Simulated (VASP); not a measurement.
A cell of EuO (rock salt), near equilibrium for the method used here but with a lattice constant clearly shorter than the measured one:

```
EuO
1.0
    0.00000     2.44888     2.44888
    2.44888     0.00000     2.44888
    2.44888     2.44888     0.00000
Eu O
1 1
Direct
  0.00000   0.00000   0.00000
  0.50000   0.50000   0.50000
```

Computed with PBEsol GGA, VASP's PBE PAW potentials (set 64) (plane waves; VASP).

The 4f electrons are frozen in the core of the lanthanide potential, so 4f levels, which can set the real gap, and their magnetism are missing.

| run | ΔE (meV/atom) | σxx | σyy | σzz | largest shear component, with its sign (GPa) | gap (eV) |
|---|---|---|---|---|---|---|
| as it is | 0.0 | -0.12 | -0.12 | -0.12 | 0.00 | 2.46 |
| after one change | 0.3 | -0.15 | -0.21 | -0.21 | 0.44 | 2.46 |
Stress is in GPa, positive when the cell is compressed; gaps are those on the k-mesh, and 0.00 means metallic.

**Question.** Which change was made?
A. biaxial strain of -0.5 % in the xy plane
B. biaxial strain of +1.5 % in the xy plane
C. shear strain γ_yz = -1.0 %
D. uniaxial strain of +1.5 % along z

**Answer.** C, shear strain γ_yz = -1.0 %

The compound is EuO in the rock salt structure.
